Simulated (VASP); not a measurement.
A convergence study with VASP on C (space group no. 194 when undisturbed): a few settings are varied, all else stays as given below, so the limit is that of these other settings. One atom is moved off its site, so that forces are finite.

```
CELL_PARAMETERS angstrom
      1.23369    -2.13681     0.00000
      1.23369     2.13681     0.00000
      0.00000     0.00000     6.73013
ATOMIC_POSITIONS crystal
  C  0.00000 0.00000 0.25743
  C  0.00000 0.00000 0.75000
  C  0.33333 0.66667 0.25000
  C  0.66667 0.33333 0.75000
```

These are PBEsol GGA, VASP's PBE PAW potentials (set 64) (plane waves; VASP) values and carry that method's errors. The last row used: 400 eV cut-off, 15×15×5 Γ-centred mesh, Gaussian smearing of 0.10 eV, potentials C.

```
setting      E (eV/atom)  pressure (GPa)  irreducible k-points
-----------  -----------  --------------  --------------------
NBANDS = 8       -9.6436           -4.19                   119
NBANDS = 9       -9.6437           -4.19                   119
NBANDS = 10      -9.6437           -4.19                   119
NBANDS = 11      -9.6437           -4.19                   119
NBANDS = 12      -9.6437           -4.19                   119
NBANDS = 14      -9.6437           -4.20                   119
NBANDS = 18      -9.6437           -4.20                   119
NBANDS = 24      -9.6437           -4.21                   119
NBANDS = 40      -9.6437           -4.21                   119
```

VASP warned of too few bands at NBANDS = 8; NBANDS = 9.

Left out are rungs that failed or repeat a setting and relaxations that didn't move; long series are thinned to 24 rows.

The structure is graphite (space group no. 194 when undisturbed). The cell was not relaxed at this level. It is hexagonal as in ideal graphite, and only the first atom is moved, along c. The warning at NBANDS = 8 and 9 means that the highest band is occupied at some k-points; from NBANDS = 10 on it is gone.
